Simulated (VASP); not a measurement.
Here is the system:

```
CELL_PARAMETERS angstrom
      1.73000    -2.99645     0.00000
      1.73000     2.99645     0.00000
      0.00000     0.00000     5.52000
ATOMIC_POSITIONS crystal
  Tl 0.33333 0.66667 0.25000
  Tl 0.66667 0.33333 0.75000
```

The numbers are results of vdW-DF2, VASP's PBE PAW potentials (set 64) (plane waves; VASP), not measurements. Settings: 520 eV cut-off, 11×11×6 Γ-centred mesh, first-order Methfessel-Paxton smearing of 0.10 eV, potentials Tl_d.

Energy and stress use the plane-wave basis of the starting cell.

### Question
The ions, cell shape and volume are relaxed. What does this cell relax into?

### Answer

```
CELL_PARAMETERS angstrom
      1.90216    -3.29463     0.00000
      1.90216     3.29463     0.00000
      0.00000     0.00000     5.80869
ATOMIC_POSITIONS crystal
  Tl 0.33333 0.66667 0.25000
  Tl 0.66667 0.33333 0.75000
```
Space group P6_3/mmc (194), at a tolerance of 0.03 Å.

### Question
How do energy and volume change from the first to the last step?

### Answer
The energy (σ→0) changes by -162.2 meV/atom and the volume by +27.2 %, in 10 ionic steps.

The crystal is elemental Tl in the hcp structure. This run relaxes it. Symmetry was kept, so distortions that lower it aren't found.
